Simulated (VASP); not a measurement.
Level of theory: PBE GGA, VASP's PBE PAW potentials (set 64) (plane waves; VASP).

A VASP calculation is set up with these files.

**KPOINTS**
```
k-points along high-symmetry lines
15
Line-mode
Reciprocal
  0.000000   0.000000   0.000000 ! GAMMA
  0.000000   0.500000   0.000000 ! X

  0.000000   0.500000   0.000000 ! X
  0.500000   0.500000   0.000000 ! M

  0.500000   0.500000   0.000000 ! M
  0.000000   0.000000   0.000000 ! GAMMA

  0.000000   0.000000   0.000000 ! GAMMA
  0.500000   0.500000   0.500000 ! R

  0.500000   0.500000   0.500000 ! R
  0.000000   0.500000   0.000000 ! X

  0.500000   0.500000   0.500000 ! R
  0.500000   0.500000   0.000000 ! M
```

INCAR:
```
SYSTEM=TlBr
PREC=Accurate; ENCUT=400; LREAL=F
LASPH=T; ICHARG=11
EDIFF=1E-7; NELM=100; ALGO=Normal
LMAXMIX=4
ISMEAR=0; SIGMA=0.05
GGA=PE
LWAVE=F; LCHARG=F; LORBIT=11
```

File POSCAR:
```
TlBr
4.0464470
  0.9999999375   0.0000000000   0.0000000000
  0.0000000000   0.9999999375   0.0000000000
  0.0000000000   0.0000000000   0.9999999375
Tl Br
1 1
direct
  0.0000000000   0.0000000000   0.0000000000
  0.5000000000   0.5000000000   0.5000000000
```

POTCAR, in this order: Tl_d Br (PBE.64 set). Program: vasp_std. Read from the step before: CHGCAR.

What VASP printed:

### OSZICAR
```
       N       E                     dE             d eps       ncg     rms          rms(c)
DAV:   1     0.809077769790E+02    0.80908E+02   -0.86403E+03  2664   0.992E+02
DAV:   2    -0.221939345557E+01   -0.83127E+02   -0.80552E+02  3144   0.217E+02
DAV:   3    -0.535482366852E+01   -0.31354E+01   -0.31315E+01  2766   0.376E+01
DAV:   4    -0.537227143658E+01   -0.17448E-01   -0.17447E-01  3084   0.345E+00
DAV:   5    -0.537242699082E+01   -0.15555E-03   -0.15555E-03  2844   0.324E-01
DAV:   6    -0.537243031693E+01   -0.33261E-05   -0.33261E-05  3090   0.450E-02
DAV:   7    -0.537243040573E+01   -0.88801E-07   -0.88815E-07  2934   0.698E-03
   1 F= -.53724304E+01 E0= -.53724304E+01  d E =-.140698E-11
```

File OUTCAR:
```
 val. band max:        1.8611641946   @ k =   0.0000   0.5000   0.0000

 cond. band min:       3.8492257778   @ k =   0.0000   0.5000   0.0000



 k-point     1 :       0.0000    0.0000    0.0000
  band No.  band energies     occupation
      1     -11.5876      2.00000
      2      -8.1497      2.00000
      3      -8.1497      2.00000
      4      -7.9971      2.00000
      5      -7.9971      2.00000
      6      -7.9971      2.00000
      7      -2.6697      2.00000
      8       0.7718      2.00000
      9       0.7718      2.00000
     10       0.7718      2.00000
     11       8.9240      0.00000
     12       8.9240      0.00000
     13       8.9243      0.00000
     14       9.0110      0.00000

 k-point     2 :       0.0000    0.0357    0.0000
  band No.  band energies     occupation
      1     -11.5852      2.00000
      2      -8.1496      2.00000
      3      -8.1482      2.00000
      4      -7.9978      2.00000
      5      -7.9978      2.00000
      6      -7.9971      2.00000
      7      -2.6787      2.00000
      8       0.7765      2.00000
      9       0.7769      2.00000
     10       0.7769      2.00000
     11       8.6243      0.00000
     12       8.9079      0.00000
     13       8.9079      0.00000
     14       9.0192      0.00000

 k-point     3 :       0.0000    0.0714    0.0000
  band No.  band energies     occupation
      1     -11.5782      2.00000
      2      -8.1493      2.00000
      3      -8.1440      2.00000
      4      -7.9996      2.00000
      5      -7.9996      2.00000
      6      -7.9969      2.00000
      7      -2.7050      2.00000
      8       0.7911      2.00000
      9       0.7919      2.00000
     10       0.7919      2.00000
     11       8.2324      0.00000
     12       8.8601      0.00000
     13       8.8601      0.00000
     14       9.0434      0.00000

 k-point     4 :       0.0000    0.1071    0.0000
  band No.  band energies     occupation
      1     -11.5668      2.00000
...
```

The density is held fixed in this step, so its total energy and stress have no physical meaning. Unless said otherwise, spin-orbit coupling is left out, though it shifts the bands of the heavy elements here.

The structure was generated: TlBr was put into the CsCl type type (Pm-3m), which need not be its known phase. It was relaxed first, which changed the volume by +62 %.
